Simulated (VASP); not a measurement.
Here is the system:

```
GaSe
1.0
    3.77257     0.00000     0.00000
   -1.88628     3.26714     0.00000
    0.00000     0.00000    16.52561
Ga Se
4 4
Direct
  0.33333   0.66667   0.17614
  0.66667   0.33333   0.82386
  0.66667   0.33333   0.67614
  0.33333   0.66667   0.32386
  0.33333   0.66667   0.60613
  0.66667   0.33333   0.39387
  0.66667   0.33333   0.10613
  0.33333   0.66667   0.89387
```

Method: revPBE GGA, VASP's PBE PAW potentials (set 64) (plane waves; VASP). Run with 300 eV cut-off, 5×5×1 Γ-centred mesh, Gaussian smearing of 0.010 eV, potentials Ga_d Se.

At this cut-off the stress carries a Pulay error, which pulls relaxed volumes low.

### Question
Give the stress tensor in GPa (positive for a compressed cell).

### Answer

```
3.69  0.00  0.00
0.00  3.69  0.00
0.00  0.00  3.50
```
The pressure is its mean diagonal, 3.63 GPa.

The structure comes from a computed database's GaSe entry, a phase known from measurement. The cell was not relaxed at this level.
